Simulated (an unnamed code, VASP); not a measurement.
# In2Te2PtS2 (1T-PtTe2 under In2S2, AA'): VASP beside the unnamed code

Aim: how closely do two programs agree when they are given the same cell, functional and k mesh? Of the first pair: The structure shown is the start of the unnamed-code relaxation below; VASP solves that cell, so the two are compared at the walk's first step.

Main program and level: unnamed code; plane waves, with VASP 6.6.1 beside it; PBE with D3(BJ).

## Step 1: The structure

The cell holds 7 atoms: 2 Te, 1 Pt, 2 S and 2 In. Cell: a = 3.960 Å, b = 3.960 Å, c = 52.211 Å, α = 90.0°, β = 90.0°, γ = 120.0°. Vacuum lies along c.

## Step 2: unnamed code: relaxation, PBE with D3(BJ)

The unnamed code runs on its default PAW (the set named soft_2) files.

The two programs are compared at the cell with which this relaxation starts, whose forces are those of its first step.

Contents of input.yaml:

```yaml
crystal:
  lattice:
    - [3.96, 0.0, 0.0]
    - [-1.98, 3.429460599, 0.0]
    - [0.0, 0.0, 52.2108828714]
  atoms:
    - { symbol: Te, position: [0.6666666667, 0.3333333333, 0.3983843761] }
    - { symbol: Pt, position: [0.0, 0.0, 0.4218308938] }
    - { symbol: Te, position: [0.3333333333, 0.6666666667, 0.4452774114] }
    - { symbol: S, position: [0.0, 0.0, 0.5056096607] }
    - { symbol: In, position: [0.3333333333, 0.6666666667, 0.5264152474] }
    - { symbol: In, position: [0.3333333333, 0.6666666667, 0.5808100372] }
    - { symbol: S, position: [0.0, 0.0, 0.6016156239] }
  periodic: [true, true, false]
kpoints:
  mp_grid: { grid: [12, 12, 1] }
hamiltonian:
  xc: pbe
  dispersion: d3bj
scf:
  occupations: { method: fermi_dirac, width: 0.05 }
  convergence: { dr2_threshold: 1.0e-09 }
relax:
  f_tol: 0.004
  max_steps: 90
  cell: {}
output:
  write_potential: true
  write_density: true
  volumetric_format: npy
```

Command:

```
$ dft run input.yaml --threads 4 --pin off --max-ram 8192MiB --backend cpu --events-out ev --progress --plain --runs-dir out
```

Numbers of over 12 decimals in the logs are rounded to 6 here.

Output:

```text
Warning: relax.cell: scf.convergence.dr2_threshold = 1e-9 eV is looser than the 1.64780133105e-10 eV advised for a relaxation that steers and ends on the stress (1e-10 eV for each atom of the cell: 7, times the square of relax.cell.stress_2d_tol = 0.05 N/m over 20.6 Å (the atoms' height at the walk's start and 5 Å past either face), 2.426e-2 GPa, over a crystal's default 0.05). What an SCF threshold leaves in a stress goes as its square root, and in the free energy as the threshold itself, and one threshold admits the most on a small cell: [figures from the program's tests cut] Set scf.convergence.dr2_threshold to 1.64780133105e-10 eV or tighter. [rest of the remark cut]
Engine: dft, x86_64-unknown-linux-gnu
Pseudopotentials: kind: paw
Pseudopotential: Te, paw, valence charge 16, recommended cutoff 420 eV (normal), Te.paw
Pseudopotential: Pt, paw, valence charge 18, recommended cutoff 420 eV (normal), Pt.paw
Pseudopotential: S, paw, valence charge 6, recommended cutoff 420 eV (normal), S.paw
Pseudopotential: In, paw, valence charge 13, recommended cutoff 420 eV (normal), In.paw
Functional definition: PBE
  parameter kappa = 0.804
  parameter beta = 0.066725
  exchange = pbe_x(kappa = kappa, mu = beta*pi^2/3)
  correlation = pbe_c(beta = beta)
Crystal: 7 atoms, lattice volume = 709.058 Å³
Basis set: ecut = 420 eV, 13999 PW (Γ), exchange–correlation on 54×54×720 points (8 copies of the dense FFT grid, shifted against one another)
Bands: 53, of which v1, the nominal top of the filled ones, is band 44 counted from 1 (43 counted from 0)
Symmetry: 6 space group operations
Space group: P3m1 (ITA 156), of the structure as read, at distance tolerance 8.9e-5 Å
k-points: 19 of 144 (time reversal used)
Non-local potential: Te, projectors of the file, l = 0: 2, l = 1: 2, l = 2: 2, l = 3: 2
Non-local potential: Pt, projectors of the file, l = 0: 3, l = 1: 2, l = 2: 2, l = 3: 1
Non-local potential: S, projectors of the file, l = 0: 2, l = 1: 2, l = 2: 2
Non-local potential: In, projectors of the file, l = 0: 2, l = 1: 2, l = 2: 2, l = 3: 2
PAW form: soft (Blöchl's): semilocal exchange-correlation on the pseudo side does not see the compensation charge
PAW one-centre angular grid: Te, 590 points (default); XC on 64 Gauss nodes
PAW one-centre angular grid: Pt, 590 points (default); XC on 64 Gauss nodes
PAW one-centre angular grid: S, 110 points (default); XC on 64 Gauss nodes
PAW one-centre angular grid: In, 590 points (default); XC on 64 Gauss nodes
Initial density: superposition of atomic densities (neutral atoms: chi_scale 0, normalization atom), corrected by the library's trained network
Initial wavefunctions: pseudopotential atomic-orbital guess
Functional: x = pbe(κ = 0.804, μ = 0.219515), c = pbe(β = 0.066725)
SCF iter   1: F=—  HF=-39487.649301 eV  |F-HF|=—  |Δ(HF+E_count)|=         —  Δρ=1.32e-3  dr2=1.94e-1  ethr=1.77e-3  ⟨swp⟩=19.8  Hψ=6988  notcnv=0  defer=8
preconditioner: auto → Resta (q_TF=auto, 1.927 Å⁻¹)  ε∞=1.8  [insulator: Δε(μ)=0.757 eV  Ē_g=11.764 eV  σ=0.050 eV  W_gap=1.00  n_scr=86 (ndim 8)  ℏωp=10.8 eV  f_vac=0.725  D(μ)=0.00/eV (n_scr^D=0)  ε∞_Penn≈1.8  vacuum switching on, ρ_ref=1.0e-2 e/Å³]
SCF iter   2: F=—  HF=-39487.712917 eV  |F-HF|=—  |Δ(HF+E_count)|=   6.36e-2  Δρ=2.37e-3  dr2=1.27e0  ethr=2.21e-4  ⟨swp⟩=6.6  Hψ=2799  notcnv=0  defer=32  recentre
preconditioner: auto → LDOS  [insulator: Δε(μ)=0.131 eV  Ē_g=11.797 eV  σ=0.050 eV  W_gap=0.57  n_scr=86 (ndim 8)  ℏωp=10.8 eV  f_vac=0.725  D(μ)=0.88/eV (n_scr^D=6)  ε∞_Penn≈1.8  β→1.0]
SCF iter   3: F=—  HF=-39487.640983 eV  |F-HF|=—  |Δ(HF+E_count)|=   7.19e-2  Δρ=6.81e-4  dr2=6.87e-2  ethr=2.21e-4  ⟨swp⟩=5.4  Hψ=1896  notcnv=0  defer=32
SCF iter   4: F=—  HF=-39487.635735 eV  |F-HF|=—  |Δ(HF+E_count)|=   5.25e-3  Δρ=4.76e-4  dr2=1.43e-2  ethr=7.81e-5  ⟨swp⟩=3.5  Hψ=1789  notcnv=0  defer=27
SCF iter   5: F=—  HF=-39487.634087 eV  |F-HF|=—  |Δ(HF+E_count)|=   1.65e-3  Δρ=2.23e-4  dr2=5.37e-4  ethr=1.63e-5  ⟨swp⟩=2.8  Hψ=1510  notcnv=0  defer=25
SCF iter   6: F=—  HF=-39487.634106 eV  |F-HF|=—  |Δ(HF+E_count)|=   1.92e-5  Δρ=1.05e-4  dr2=5.11e-4  ethr=6.10e-7  ⟨swp⟩=3.2  Hψ=2013  notcnv=0  defer=25
SCF iter   7: F=—  HF=-39487.634100 eV  |F-HF|=—  |Δ(HF+E_count)|=   5.46e-6  Δρ=5.95e-5  dr2=1.16e-4  ethr=5.80e-7  ⟨swp⟩=2.5  Hψ=1423  notcnv=0  defer=25
[...]
preconditioner: auto → Resta (q_TF=auto, 1.931 Å⁻¹)  ε∞=1.9  [insulator: Δε(μ)=0.423 eV  Ē_g=11.542 eV  σ=0.050 eV  W_gap=0.97  n_scr=86 (ndim 8)  ℏωp=10.9 eV  f_vac=0.718  D(μ)=0.02/eV (n_scr^D=0)  ε∞_Penn≈1.9  vacuum switching on, ρ_ref=9.7e-3 e/Å³]
SCF iter   2: F=—  HF=-39488.101731 eV  |F-HF|=—  |Δ(HF+E_count)|=   3.76e-5  Δρ=5.53e-6  dr2=6.80e-8  ethr=1.81e-10  ⟨swp⟩=5.4  Hψ=3680  notcnv=0
SCF iter   3: F=—  HF=-39488.101731 eV  |F-HF|=—  |Δ(HF+E_count)|=   3.58e-8  Δρ=2.60e-6  dr2=2.11e-7  ethr=7.73e-11  ⟨swp⟩=3.8  Hψ=2192  notcnv=0  recentre
SCF iter   4: F=—  HF=-39488.101731 eV  |F-HF|=—  |Δ(HF+E_count)|=   9.04e-9  Δρ=1.76e-6  dr2=2.88e-7  ethr=7.73e-11  ⟨swp⟩=2.6  Hψ=1362  notcnv=0
SCF iter   5: F=—  HF=-39488.101731 eV  |F-HF|=—  |Δ(HF+E_count)|=   1.61e-8  Δρ=5.91e-7  dr2=6.34e-9  ethr=7.73e-11  ⟨swp⟩=3.0  Hψ=1572  notcnv=0
SCF iter   6: F=-39488.101731 eV  HF=-39488.101731 eV  |F-HF|=3.27e-10  |Δ(HF+E_count)|=  1.46e-10  Δρ=3.00e-7  dr2=7.76e-10  ethr=1.14e-12  ⟨swp⟩=14.6  Hψ=8693  notcnv=0
SCF 8 converged in 6 iterations: F = -39488.101731 eV  dr2 = 7.76e-10
relax step   8: F+E_penalty+E_count = -39488.10173091 eV  Δ(F+E_penalty+E_count) = +5.167e-4 eV  max|allowed force component| = 3.035e-4 eV/Å  Δτ_max = 0.0000 Å  P = -0.001 N/m  Ω = 699.948 Å³  fix = [c, alpha, beta]  reactions: c -0.000 N/m  stress off target by 1.06e-3 N/m on what of the cell is left free  SCF on the basis re-selected at this cell (its energy is not comparable with the rows above)  (6 SCF iters)
basis re-selected at this cell: Δ(F+E_penalty+E_count) = +5.167e-4 eV, ΔP = -0.002 N/m vs the last step (what re-selecting the basis moved, of the pressure what is left beyond the Pulay correction that the steps carried, after the strain that the cell walked since its last selection, with what the two solves' SCF thresholds leave and, on support functions, any second-order correction that the steps lacked; it is no m [...]
WARN: The output density's exchange-correlation potential varies sharply where the density is thin. Do not read a vacuum level from v_tot or v_xc, or from such a field of the output density. On a cell that repeats whose density bears no net charge and no dipole along the vacuum's axis use v_es (v_loc + v_h of the components); under efield.dipole_correction with no amplitude use v_es + v_field, which holds any externa [...]
SCF converged after 6 iterations
Free energy (F): -39488.101731 eV
Harris-Foulkes:  -39488.101731 eV  (|F-HF|=3.27e-10)
Internal energy: -39488.101395 eV  (E = F + TS)
E sigma→0 (E₀):  -39488.101563 eV
Entropy (-TS):   -0.000336 eV (-0.048 meV/atom)
Fermi energy:    -4.502071 eV
--- Per-component energies (eV) ---
  E_band       = -2194.351410
  E_kinetic    = 1697.968516
  E_local      = -464185.213200  (includes V_loc(G=0)·N_el)
  E_nonlocal   = 370.586890
  E_hartree    = 231236.989492
  E_xc         = -1134.552871
  E_vxc        = -883.711695  (∫ρ·V_xc dr)
  E_paw        = -28290.853875  (= ΣΔE_a)
  E_vpaw       = -1667.954385  (= ΣTr[D̂ρ^β])
  E_aug_tail   = -0.000128  (compensation charges beyond the density's cutoff)
  E_ewald      = 220819.194428
  E_disp       = -2.220646  (pairwise vdW)
  E_smearing   = -0.000336  (= −TS)
  E_closure    = -0.000000  (closes the sum)
  Σ components = -39488.101731   (vs F -39488.101731, Δ=0.00e0)
--- Forces (eV/Å), atoms counted from 1 ---
  atom   1  Te    -0.00000000    -0.00000000    -0.00003962
  atom   2  Pt     0.00000000     0.00000000    -0.00002250
  atom   3  Te     0.00000000     0.00000000    -0.00008143
  atom   4  S      0.00000000     0.00000000    -0.00026809
  atom   5  In    -0.00000000    -0.00000000     0.00030310
  atom   6  In    -0.00000000    -0.00000000    -0.00001155
  atom   7  S      0.00000000     0.00000000     0.00011751
  max |Σ_I F_I| component: 2.59e-6 eV/Å
--- 2D stress c σ (N/m, compression-positive) ---
       -0.001061      -0.000000      -0.000000
       -0.000000      -0.001061      -0.000000
       -0.000000      -0.000000      -0.000000
  P = ½ c Tr σ = -0.0011 N/m
--- Band table (eV; the first three rows and the last of 19) ---
  k-point 0: bands = [... 40 lower, -6.4160, -5.4437, -4.7327, -4.7327, -4.3097, -3.1891, -2.3904, -2.3904, ... 5 higher]
  k-point 1: bands = [... 40 lower, -6.3751, -5.3159, -4.9953, -4.7933, -4.0606, -2.9545, -2.8699, -2.5171, ... 5 higher]
  k-point 2: bands = [... 40 lower, -6.3378, -5.5049, -5.0805, -5.0240, -3.8989, -3.5257, -2.7254, -2.5046, ... 5 higher]
  k-point 18: bands = [... 40 lower, -7.2520, -7.2011, -6.5301, -6.4690, -3.9647, -3.8808, -3.3617, -2.7471, ... 5 higher]
  the weakly bound empty levels are not read free of the cell's end (no_gap_told)
--- Relaxed structure (7 steps of the walk, 7 accepted, 1 SCFs on fresh bases) ---
  F+E_penalty+E_count = -39488.10173091 eV   max|allowed force component| = 3.035e-4 eV/Å   (the final SCF, on the basis selected at the relaxed cell)
  cell:  # Å, volume = 699.9483 Å³
    - [3.934478, 0.0, 0]
    - [-1.967239, 3.407358, 0]
    - [0, 0, 52.2108828714]
  atoms:
    - { symbol: Te, position: [0.666667, 0.333333, 0.393164] }
    - { symbol: Pt, position: [-4.2294210461295264e-17, -4.720335989272343e-17, 0.420585] }
    - { symbol: Te, position: [0.333333, 0.666667, 0.447756] }
    - { symbol: S, position: [-4.2294210461295276e-17, -4.7203359892723453e-17, 0.505483] }
    - { symbol: In, position: [0.333333, 0.666667, 0.527775] }
    - { symbol: In, position: [0.333333, 0.666667, 0.581518] }
    - { symbol: S, position: [-4.2294210461295276e-17, -4.7203359892723453e-17, 0.603663] }
```

Elapsed: 6.1 min, on 4 threads of Intel Xeon at 2.50GHz (Skylake/Cascade Lake), shared host; peak memory 1.5 GiB.

[end of part 1 of 2]

[Lines on the potential files, build, host, timing and source positions are cut from VASP's logs without a mark.]

[Logs are printed without paths, hosts, clocks, repeated set-up lines and the standing remarks that a program may print on its own settings, such as how far it seeks lower states.]

[Hosts, paths, dates, database ids (printed as entryN), source tags and the programs' standing remarks are cut or masked in the printed files.]

[VASP runs that did not converge can be left out without a line of their own.]
